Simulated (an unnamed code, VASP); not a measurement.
# Cross-check of BAs (honeycomb BAs monolayer) between VASP and the unnamed code

Aim: how closely do two programs agree when they are given the same cell, functional and k mesh? The structure shown is the end of the unnamed-code relaxation below.

Main program and level: unnamed code; plane waves, with VASP 6.6.1 beside it; PBE with D3(BJ).

### Step 1. Starting point

The cell holds 2 atoms: 1 As and 1 B. Cell: a = 3.375 Å, b = 3.375 Å, c = 31.000 Å, α = 90.0°, β = 90.0°, γ = 120.0°. Vacuum lies along c.

### Step 2. The unnamed code: relaxation, PBE with D3(BJ)

The unnamed code runs on its default PAW (the set named soft_2) files.

This run makes the geometry at which the two programs are then compared.

Contents of input.yaml:

```yaml
crystal:
  lattice:
    - [3.39, 0.0, 0.0]
    - [-1.695, 2.9358261188, 0.0]
    - [0.0, 0.0, 31.0]
  atoms:
    - { symbol: As, position: [0.6666666667, 0.3333333333, 0.5] }
    - { symbol: B, position: [0.3333333333, 0.6666666667, 0.5] }
  periodic: [true, true, false]
kpoints:
  mp_grid: { grid: [12, 12, 1] }
hamiltonian:
  xc: pbe
  dispersion: d3bj
scf:
  occupations: { method: fermi_dirac, width: 0.05 }
  convergence: { dr2_threshold: 1.0e-09 }
relax:
  f_tol: 0.004
  max_steps: 90
  cell: {}
output:
  write_potential: true
  write_density: true
  volumetric_format: npy
```

The run is started by

```bash
$ dft run input.yaml --threads 4 --pin off --max-ram 16384MiB --backend cpu --events-out ev --progress --plain --runs-dir out
```

Numbers of over 12 decimals in the logs are rounded to 6 here.

The log of the run:

```text
Warning: relax.cell: scf.convergence.dr2_threshold = 1e-9 eV is looser than the 2e-10 eV advised for a relaxation that steers and ends on the stress (1e-10 eV for each atom of the cell: 2). What an SCF threshold leaves in a stress goes as its square root, and in the free energy as the threshold itself, and one threshold admits the most on a small cell: [figures from the program's tests cut] Set scf.convergence.dr2_threshold to 2e-10 eV or tighter. The threshold is an SCF's pass mark: one that does not reach it within its budget of iterations ends unconverged, or closes short of it on a stop that the run arms, and scf.convergence.dr2_threshold's page says what that costs each kind of run
Engine: dft, aarch64-unknown-linux-gnu
Pseudopotentials: kind: paw
Pseudopotential: As, paw, valence charge 15, recommended cutoff 420 eV (normal), As.paw
Pseudopotential: B, paw, valence charge 3, recommended cutoff 420 eV (normal), B.paw
Functional definition: PBE
  parameter kappa = 0.804
  parameter beta = 0.066725
  exchange = pbe_x(kappa = kappa, mu = beta*pi^2/3)
  correlation = pbe_c(beta = beta)
Crystal: 2 atoms, lattice volume = 308.526 Å³
Basis set: ecut = 420 eV, 6043 PW (Γ), exchange–correlation on 48×48×432 points (8 copies of the dense FFT grid, shifted against one another)
Bands: 13, of which v1, the nominal top of the filled ones, is band 9 counted from 1 (8 counted from 0)
Symmetry: 12 space group operations
Space group: P-6m2 (ITA 187), of the structure as read, at distance tolerance 6.8e-5 Å
k-points: 19 of 144 (time reversal used)
Non-local potential: As, projectors of the file, l = 0: 2, l = 1: 2, l = 2: 3, l = 3: 1
Non-local potential: B, projectors of the file, l = 0: 2, l = 1: 2, l = 2: 1
PAW form: soft (Blöchl's): semilocal exchange-correlation on the pseudo side does not see the compensation charge
PAW one-centre angular grid: As, 590 points (default); XC on 64 Gauss nodes
PAW one-centre angular grid: B, 110 points (default); XC on 64 Gauss nodes
Initial density: superposition of atomic densities (neutral atoms: chi_scale 0, normalization atom), corrected by the library's trained network
Initial wavefunctions: pseudopotential atomic-orbital guess
Functional: x = pbe(κ = 0.804, μ = 0.219515), c = pbe(β = 0.066725)
SCF iter   1: F=—  HF=-5011.600487 eV  |F-HF|=—  |Δ(HF+E_count)|=         —  Δρ=9.67e-4  dr2=2.86e-3  ethr=1.77e-3  ⟨swp⟩=9.2  Hψ=1932  notcnv=0
preconditioner: auto → none  [insulator: Δε(μ)=0.729 eV  Ē_g=10.904 eV  σ=0.050 eV  W_gap=1.00  n_scr=16 (ndim 8)  ℏωp=6.0 eV  f_vac=0.848  D(μ)=0.00/eV (n_scr^D=0)  ε∞_Penn≈1.3]
SCF iter   2: F=—  HF=-5011.602195 eV  |F-HF|=—  |Δ(HF+E_count)|=   1.71e-3  Δρ=3.57e-4  dr2=3.58e-4  ethr=1.59e-5  ⟨swp⟩=3.5  Hψ=721  notcnv=0
SCF iter   3: F=—  HF=-5011.602756 eV  |F-HF|=—  |Δ(HF+E_count)|=   5.61e-4  Δρ=1.84e-4  dr2=8.48e-5  ethr=1.99e-6  ⟨swp⟩=3.1  Hψ=472  notcnv=0
SCF iter   4: F=—  HF=-5011.602954 eV  |F-HF|=—  |Δ(HF+E_count)|=   1.97e-4  Δρ=1.95e-5  dr2=1.13e-6  ethr=4.71e-7  ⟨swp⟩=3.3  Hψ=526  notcnv=0
SCF iter   5: F=—  HF=-5011.602957 eV  |F-HF|=—  |Δ(HF+E_count)|=   2.92e-6  Δρ=7.59e-6  dr2=8.44e-8  ethr=6.28e-9  ⟨swp⟩=2.9  Hψ=474  notcnv=0
SCF iter   6: F=—  HF=-5011.602957 eV  |F-HF|=—  |Δ(HF+E_count)|=   1.62e-7  Δρ=1.45e-6  dr2=3.44e-9  ethr=4.69e-10  ⟨swp⟩=3.0  Hψ=513  notcnv=0
SCF iter   7: F=-5011.602957 eV  HF=-5011.602957 eV  |F-HF|=7.29e-9  |Δ(HF+E_count)|=   2.79e-8  Δρ=5.01e-7  dr2=5.63e-10  ethr=5.56e-12  ⟨swp⟩=10.9  Hψ=1577  notcnv=0
SCF 1 converged in 7 iterations: F = -5011.602957 eV  dr2 = 5.63e-10
  greatest PAW one-centre occupation: 0.999 electrons in one spin orbital (limit 2), on the As atom at site 0 (counted from 0), in its partial waves of l = 2
relax step   1: F+E_penalty+E_count = -5011.60295690 eV  Δ(F+E_penalty+E_count) = +0.000e0 eV  max|allowed force component| = 4.833e-16 eV/Å  Δτ_max = 0.0000 Å  P = -0.704 N/m  Ω = 308.526 Å³  fix = [c, alpha, beta]  reactions: c -0.000 N/m  (7 SCF iters, accepted)
[...]
relax step   2: F+E_penalty+E_count = -5011.60456167 eV  Δ(F+E_penalty+E_count) = -1.605e-3 eV  max|allowed force component| = 1.852e-16 eV/Å  Δτ_max = 0.0000 Å  P = -0.329 N/m  Ω = 307.065 Å³  energy of the carried Pulay correction = +8.231e-5 eV  fix = [c, alpha, beta]  reactions: c -0.000 N/m  (6 SCF iters, accepted)
[...]
relax step   3: F+E_penalty+E_count = -5011.60504755 eV  Δ(F+E_penalty+E_count) = -4.859e-4 eV  max|allowed force component| = 5.250e-17 eV/Å  Δτ_max = 0.0000 Å  P = +0.007 N/m  Ω = 305.794 Å³  energy of the carried Pulay correction = +1.542e-4 eV  fix = [c, alpha, beta]  reactions: c +0.000 N/m  (6 SCF iters, accepted)
[...]
relax step   4: F+E_penalty+E_count = -5011.60489278 eV  Δ(F+E_penalty+E_count) = +1.548e-4 eV  max|allowed force component| = 7.430e-17 eV/Å  Δτ_max = 0.0000 Å  P = +0.005 N/m  Ω = 305.794 Å³  fix = [c, alpha, beta]  reactions: c +0.000 N/m  stress off target by 4.52e-3 N/m on what of the cell is left free  SCF on the basis re-selected at this cell (its energy is not comparable with the rows above)  (4 SCF iters)
basis re-selected at this cell: Δ(F+E_penalty+E_count) = +1.548e-4 eV, ΔP = -0.002 N/m vs the last step (what re-selecting the basis moved, of the pressure what is left beyond the Pulay correction that the steps carried, after the strain that the cell walked since its last selection, with what the two solves' SCF thresholds leave and, on support functions, any second-order correction that the steps lacked; it is no m [...]
WARN: The output density's exchange-correlation potential varies sharply where the density is thin. Do not read a vacuum level from v_tot or v_xc, or from such a field of the output density. On a cell that repeats whose density bears no net charge and no dipole along the vacuum's axis use v_es (v_loc + v_h of the components); under efield.dipole_correction with no amplitude use v_es + v_field, which holds any externa [...]
SCF converged after 4 iterations
Free energy (F): -5011.604893 eV
Harris-Foulkes:  -5011.604893 eV  (|F-HF|=1.06e-10)
Internal energy: -5011.604880 eV  (E = F + TS)
E sigma→0 (E₀):  -5011.604886 eV
Entropy (-TS):   -0.000013 eV (-0.006 meV/atom)
Fermi energy:    -4.519358 eV
--- Per-component energies (eV) ---
  E_band       = -491.704125
  E_kinetic    = 149.573423
  E_local      = -23093.331634  (includes V_loc(G=0)·N_el)
  E_nonlocal   = -657.559304
  E_hartree    = 11498.895351
  E_xc         = -109.806136
  E_vxc        = -115.368649  (∫ρ·V_xc dr)
  E_paw        = -1915.161023  (= ΣΔE_a)
  E_vpaw       = 227.191202  (= ΣTr[D̂ρ^β])
  E_aug_tail   = 0.000004  (compensation charges beyond the density's cutoff)
  E_ewald      = 9116.046738
  E_disp       = -0.262299  (pairwise vdW)
  E_smearing   = -0.000013  (= −TS)
  E_closure    = 0.000000  (closes the sum)
  Σ components = -5011.604893   (vs F -5011.604893, Δ=0.00e0)
--- Forces (eV/Å), atoms counted from 1 ---
  atom   1  As     0.00000000    -0.00000000     0.00000000
  atom   2  B     -0.00000000     0.00000000    -0.00000000
  max |Σ_I F_I| component: 1.47e-16 eV/Å
--- 2D stress c σ (N/m, compression-positive) ---
        0.004521       0.000000       0.000000
        0.000000       0.004521       0.000000
        0.000000       0.000000       0.000000
  P = ½ c Tr σ = 0.0045 N/m
--- Band table (eV; the first three rows and the last of 19) ---
  k-point 0: bands = [... 5 lower, -18.7592, -8.8467, -6.4230, -6.4230, -1.2848, -1.0191, -0.2745, -0.0478]
  k-point 1: bands = [... 5 lower, -18.6626, -8.7373, -7.0573, -6.6346, -1.1612, -0.8849, -0.1561, 0.2309]
  k-point 2: bands = [... 5 lower, -18.3762, -8.4384, -8.4120, -7.1249, -1.2040, -0.7776, 0.1906, 0.7192]
  k-point 18: bands = [... 5 lower, -15.8452, -12.8033, -10.9128, -4.8958, -4.1429, 1.5222, 1.7580, 3.6083]
  the weakly bound empty levels are not read free of the cell's end (no_gap_told)
--- Relaxed structure (3 steps of the walk, 3 accepted, 1 SCFs on fresh bases) ---
  F+E_penalty+E_count = -5011.60489278 eV   max|allowed force component| = 7.430e-17 eV/Å   (the final SCF, on the basis selected at the relaxed cell)
  cell:  # Å, volume = 305.7937 Å³
    - [3.374956, 0.0, 0.0]
    - [-1.687478, 2.922798, 0.0]
    - [0.0, 0.0, 31.0]
  atoms:
    - { symbol: As, position: [0.666667, 0.333333, 0.500000] }
    - { symbol: B, position: [0.333333, 0.666667, 0.500000] }
```

The job ended after 6.8 s (4 threads of Arm Neoverse V1, shared host; peak memory 0.55 GiB).

### Step 3. VASP: single point, PBE with D3(BJ)

The same cell, functional, mesh and smearing now go to VASP, with its own data sets.

Lines of VASP's logs that name or quote its potential files are left out.

Contents of INCAR:

```
SYSTEM = BAs
PREC = Accurate
ENCUT = 420
EDIFF = 1E-06
NELM = 120
ISMEAR = -1
SIGMA = 0.05
LREAL = .FALSE.
ALGO = Normal
GGA = PE
IVDW = 12
NBANDS = 10
LORBIT = 11
LWAVE = .FALSE.
LCHARG = .FALSE.
ISIF = 2
LDIPOL = .TRUE.
IDIPOL = 3
DIPOL = 0.5 0.5 0.5
LVHAR = .TRUE.
LASPH = .TRUE.
GGA_COMPAT = .FALSE.
EFERMI = MIDGAP
NELMDL = -8
```

Contents of POSCAR:

```
BAs
1.0
    3.3749560719      0.0000000000      0.0000000000
   -1.6874780359      2.9227976949      0.0000000000
    0.0000000000      0.0000000000     31.0000000000
As B
1 1
Direct
    0.6666666667      0.3333333333      0.5000000000
    0.3333333333      0.6666666667      0.5000000000
```

Contents of KPOINTS:

```
Automatic mesh
0
Gamma
12 12 1
0 0 0
```

The projector-augmented-wave data sets are As and B (PBE family, release 64).

The run is started by

```bash
$ mpirun -np 1 vasp_std
```

The log of the run:

```text
[banner, memory and clock lines left out]
running    1 mpi-ranks, on    1 nodes
 distrk:  each k-point on    1 cores,    1 groups
 distr:  one band on    1 cores,    1 groups

 POSCAR found type information on POSCAR AsB
 POSCAR found :  2 types and       2 ions
 LDA part: xc-table for (Slater+PW92), standard interpolation
 POSCAR, INCAR and KPOINTS ok, starting setup
 FFT: planning ... GRIDC
 FFT: planning ... GRID_SOFT
 FFT: planning ... GRID
 WAVECAR not read
 entering main loop
       N       E                     dE             d eps       ncg     rms          rms(c)
DAV:   1     0.542791329085E+02    0.54279E+02   -0.21420E+03   380   0.424E+02
DAV:   2    -0.565679504465E+01   -0.59936E+02   -0.49674E+02   558   0.765E+01
DAV:   3    -0.112668972162E+02   -0.56101E+01   -0.56024E+01   530   0.382E+01
DAV:   4    -0.113517728803E+02   -0.84876E-01   -0.84820E-01   626   0.519E+00
DAV:   5    -0.113521075440E+02   -0.33466E-03   -0.33409E-03   568   0.239E-01
DAV:   6    -0.113521084927E+02   -0.94867E-06   -0.94856E-06   578   0.146E-02
DAV:   7    -0.113521084994E+02   -0.67204E-08   -0.70722E-08   594   0.924E-04
DAV:   8    -0.113521084995E+02   -0.16354E-09   -0.20015E-09   646   0.624E-05    0.497E+00
DAV:   9    -0.107420926070E+02    0.61002E+00   -0.27690E+00   462   0.602E+00    0.242E+00
DAV:  10    -0.106664275689E+02    0.75665E-01   -0.13371E-01   552   0.198E+00    0.109E+00
DAV:  11    -0.106421353250E+02    0.24292E-01   -0.55514E-02   530   0.110E+00    0.197E-01
DAV:  12    -0.106412152375E+02    0.92009E-03   -0.13192E-03   616   0.184E-01    0.129E-01
DAV:  13    -0.106396392423E+02    0.15760E-02   -0.94948E-04   530   0.160E-01    0.521E-02
DAV:  14    -0.106396320842E+02    0.71581E-05   -0.62055E-05   552   0.337E-02    0.427E-02
DAV:  15    -0.106400568533E+02   -0.42477E-03   -0.77734E-04   464   0.102E-01    0.367E-02
DAV:  16    -0.106404097559E+02   -0.35290E-03   -0.40527E-05   488   0.305E-02    0.122E-02
DAV:  17    -0.106406798781E+02   -0.27012E-03   -0.28528E-05   474   0.206E-02    0.189E-02
DAV:  18    -0.106408923719E+02   -0.21249E-03   -0.24424E-05   462   0.186E-02    0.111E-02
DAV:  19    -0.106409484774E+02   -0.56105E-04   -0.49473E-06   474   0.835E-03    0.735E-03
DAV:  20    -0.106409756331E+02   -0.27156E-04   -0.19100E-06   576   0.506E-03    0.790E-04
DAV:  21    -0.106409902340E+02   -0.14601E-04   -0.57501E-07   510   0.221E-03    0.285E-03
DAV:  22    -0.106409951079E+02   -0.48739E-05   -0.17191E-07   550   0.125E-03    0.770E-04
DAV:  23    -0.106409970958E+02   -0.19879E-05   -0.40540E-08   540   0.666E-04    0.667E-04
DAV:  24    -0.106409979509E+02   -0.85512E-06   -0.76131E-09   542   0.297E-04
   1 F= -.10903334E+02 E0= -.10903327E+02  d E =-.138763E-04
```

OUTCAR, selected parts (step 3):

```text
ion  position               nearest neighbor table
   1  0.667  0.333  0.500-   2 1.95   2 1.95   2 1.95
   2  0.333  0.667  0.500-   1 1.95   1 1.95   1 1.95

  LATTYP: Found a hexagonal cell.
 ALAT       =     3.3749560719
 C/A-ratio  =     9.1853047387

 Subroutine GETGRP returns: Found 12 space group operations
 (whereof 12 operations were pure point group operations)

The static configuration has the point symmetry D_3h.

 Found     19 irreducible k-points:

   k-points           NKPTS =     19   k-points in BZ     NKDIM =     19   number of bands    NBANDS=     10

   dimension x,y,z NGX =    24 NGY =   24 NGZ =  210
   dimension x,y,z NGXF=    48 NGYF=   48 NGZF=  420

   ENCUT  =  420.0 eV  30.87 Ry    5.56 a.u.   5.64  5.64 51.80*2*pi/ulx,y,z

   NELECT =       8.0000    total number of electrons

 k-points in reciprocal lattice and weights: Automatic mesh
   0.00000000  0.00000000  0.00000000       0.007
   0.08333333 -0.00000000  0.00000000       0.042
   0.16666667 -0.00000000  0.00000000       0.042
   0.25000000 -0.00000000  0.00000000       0.042
   0.33333333 -0.00000000  0.00000000       0.042
   0.41666667 -0.00000000  0.00000000       0.042
   0.50000000 -0.00000000  0.00000000       0.021
   0.08333333  0.08333333  0.00000000       0.042
   0.16666667  0.08333333  0.00000000       0.083
[...]
0.33333333  0.25000000  0.00000000       0.083
   0.33333333  0.33333333  0.00000000       0.014

 dipolmoment           0.000000      0.000000     -0.000000 electrons x Angstroem

 average (electrostatic) potential at core
       1 -58.5076       2 -37.0379

 E-fermi :  -3.5660

 k-point     1 :       0.0000    0.0000    0.0000
  band No.  band energies     occupation
      1     -17.7967      2.00000
      2      -7.8959      2.00000
      3      -5.4607      2.00000
      4      -5.4607      2.00000
      5      -0.3346      0.00000
      6      -0.0489      0.00000
      7       0.6784      0.00000
      8       0.9023      0.00000
      9       0.9023      0.00000
    ...

 k-point     2 :       0.0833   -0.0000    0.0000
  band No.  band energies     occupation
      1     -17.6998      2.00000
      2      -7.7864      2.00000
      3      -6.0953      2.00000
      4      -5.6729      2.00000
      5      -0.2114      0.00000
      6       0.0784      0.00000
      7       0.7968      0.00000
      8       1.0645      0.00000
      9       1.1917      0.00000
    ...

 k-point     3 :       0.1667   -0.0000    0.0000
  band No.  band energies     occupation
      1     -17.4128      2.00000
      2      -7.4777      2.00000
      3      -7.4609      2.00000
      4      -6.1642      2.00000
      5      -0.2486      0.00000
      6       0.1740      0.00000
      7       1.1435      0.00000
      8       1.4317      0.00000
      9       1.6973      0.00000
    ...

 Edisp (eV)   -0.26234

  Total       0.20167     0.20167    -0.00605     0.00000     0.00000     0.00000
  in kB       1.05662     1.05662    -0.03170     0.00000     0.00000     0.00000
  external pressure =        0.69 kB  Pullay stress =        0.00 kB

  energy-cutoff  :      420.00
  volume of cell :      305.79
      direct lattice vectors                 reciprocal lattice vectors
     3.374956072  0.000000000  0.000000000     0.296300153  0.171068973  0.000000000
    -1.687478036  2.922797695  0.000000000     0.000000000  0.342137946  0.000000000
     0.000000000  0.000000000 31.000000000     0.000000000  0.000000000  0.032258065

 POSITION                                       TOTAL-FORCE (eV/Angst)
 -----------------------------------------------------------------------------------
      1.68748      0.97427     15.50000         0.000000     -0.000000      0.000000
     -0.00000      1.94853     15.50000        -0.000000      0.000000      0.000000
 -----------------------------------------------------------------------------------
    total drift:                                0.000001     -0.000000      0.000000

  FREE ENERGIE OF THE ION-ELECTRON SYSTEM (eV)
  ---------------------------------------------------
  free  energy   TOTEN  =       -10.9033340559 eV

  energy  without entropy=      -10.9033201796  energy(sigma->0) =      -10.90332712

 vacuum level on the upper side and lower side of the slab         0.951         0.951

 total charge
# of ion       s       p       d       tot
------------------------------------------
    1        1.167   1.715   0.072   2.954
    2        0.683   1.163   0.000   1.846
--------------------------------------------------
tot          1.850   2.878   0.072   4.800

[... 3 further parts left out ...]
```

### Step 4. Side by side

Known differences besides the potentials themselves: the unnamed code cuts the interaction across the vacuum, VASP repeats the sheet with a dipole correction (LDIPOL); the data sets hold 18 valence electrons in the unnamed code (on its default PAW (the set named soft_2) files) and 8 in VASP. Total energies have different zeros and are not compared.

The two programs side by side:

| quantity | unnamed code | VASP | difference |
| --- | --- | --- | --- |
| gap on the k mesh (eV) | 0.753 | 0.743 | +0.010 |

A gap on the mesh is an upper bound, since the band edges may lie between its points. Where the cell holds vacuum, a pressure given here is an average over it and none of the material.

### Step 5. Summary of results

| Item | Value |
| --- | --- |
| difference in gap on the k mesh (single point, PBE with D3(BJ)) | 0.0099 eV |

The difference in gap on the k mesh is 0.0099 eV (single point, PBE with D3(BJ)), within the 0.08 eV picked in this series as the mark of a large difference. The data sets hold unlike numbers of valence electrons (18 in the unnamed code and 8 in VASP), so part of the differences may come from the potentials. How closely two codes agree says nothing of how well the functional describes the real material.

[Lines on the potential files, build, host, timing and source positions are cut from VASP's logs without a mark.]

[Logs are printed without paths, hosts, clocks, repeated set-up lines and the standing remarks that a program may print on its own settings, such as how far it seeks lower states.]

[Hosts, paths, dates, database ids (printed as entryN), source tags and the programs' standing remarks are cut or masked in the printed files.]

[VASP runs that did not converge can be left out without a line of their own.]
